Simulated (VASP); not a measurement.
OSZICAR of a VASP run on Ga$_{36}$N$_{36}$:

### OSZICAR
```
       N       E                     dE             d eps       ncg     rms          rms(c)
DAV:   1    -0.433067546132E+03   -0.43307E+03   -0.15144E-04   408   0.214E-02    0.240E-02
RMM:   2    -0.433067534971E+03    0.11161E-04   -0.56665E-05   373   0.132E-02    0.137E-02
RMM:   3    -0.433067536053E+03   -0.10817E-05   -0.13647E-05   418   0.719E-03    0.135E-02
RMM:   4    -0.433067536075E+03   -0.22312E-07   -0.11837E-06   292   0.235E-03
   1 F= -.43306754E+03 E0= -.43306754E+03  d E =-.889144E-14
```

### Question
Which electronic solver shows in the log?

### Answer
It is blocked Davidson (ALGO = Normal, or the opening steps of other solvers) and then RMM-DIIS (ALGO = Fast or VeryFast). The INCAR had ALGO = Fast.

### Question
Can the final energy be trusted as converged?

### Answer
The calculation finished and met its thresholds. It stopped with EDIFF = 1E-6, NELM = 100 (PBE GGA, plane waves, VASP's PBE PAW potentials (set 64)).  The supercell is sampled at Γ alone, which is coarse: total energies, pressure and levels can be off, energies of defects by several tenths of an eV.

The cell is a defect-free supercell of wurtzite GaN, the stable phase at ambient conditions.
